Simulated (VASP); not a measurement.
HfW: single point with r2SCAN

HfW:

```
W Hf
1.0
     1.70604    2.95494    0.00000
    -1.70604    2.95494    0.00000
     0.00000    0.00000    3.32323
W Hf
1 1
Direct
  0.00000 0.00000 0.00000
  0.66670 0.66660 0.50000
```

The cell was built by a generator and needn't be a form met in nature.

```
Program                : VASP 6.6.1
Task                   : single point
Functional             : r2SCAN
Potentials or basis    : VASP PAW PBE potentials, release 64 (W_sv, Hf_pv)
Cutoff                 : 520 eV
k mesh                 : 6 × 6 × 5
Occupations            : fermi-dirac, width 0.0118 eV
Spin                   : collinear spin, twin_end start
Starting moments       : [0.13, 0.04] μB
Dipole correction      : no
Further INCAR settings : ALGO = Normal; EDIFF = 1e-06; NBANDS = 23
```

```json
{
  "Pressure": "40.7 GPa",
  "Band gap on the k mesh": "none (metal or under the smearing width)",
  "Net moment": "-0.25 μB per cell",
  "Site moments": "W -0.15; Hf -0.07 μB",
  "Valence electrons inside the program's atomic spheres": "W 12.42; Hf 9.19"
}
```

Forces in eV/Å, atoms in the order of the input:
```
W    0.002 -0.001  0.000
Hf  -0.002  0.001  0.000
```

Stress tensor (GPa, compression positive):
```
27.14 -0.01  0.00
-0.01 27.12  0.00
 0.00  0.00 67.86
```

Levels at points of the mesh, in eV from the Fermi level:
Spin up:
```tsv
k point	band 8	band 9	band 10	band 11	band 12	band 13	band 14	band 15	band 16	band 17
(0.00, 0.00, 0.00)	-8.06	-4.95	-0.77	-0.77	-0.12	-0.12	2.52	2.52	4.20	6.74
(0.50, 0.00, 0.00)	-4.73	-4.20	-1.90	-1.38	-0.96	1.93	3.18	5.02	5.03	6.43
(0.00, 0.50, 0.00)	-4.73	-4.20	-1.90	-1.38	-0.96	1.93	3.18	5.02	5.03	6.43
```
Spin down:
```csv
k point,band 10,band 11,band 12,band 13,band 14,band 15
"(0.00, 0.00, 0.00)",-0.87,-0.87,-0.26,-0.26,2.42,2.42
"(0.50, 0.00, 0.00)",-1.95,-1.51,-1.08,1.83,3.08,4.93
"(0.00, 0.50, 0.00)",-1.95,-1.51,-1.08,1.83,3.08,4.93
```

Run time: 99 s on 1 thread of Intel(R) Xeon(R) 6975P-C (Granite Rapids) (shared host), peak memory 0.21 GiB.

Caveat: the k mesh is coarse (spacing up to 0.38 Å⁻¹), so the values aren't converged; the pressure on the cell as given is tens of GPa; the PAW data sets were made with another functional, which shifts forces and pressure a little. The run has no spin-orbit coupling, so splittings on Hf, W are missing.
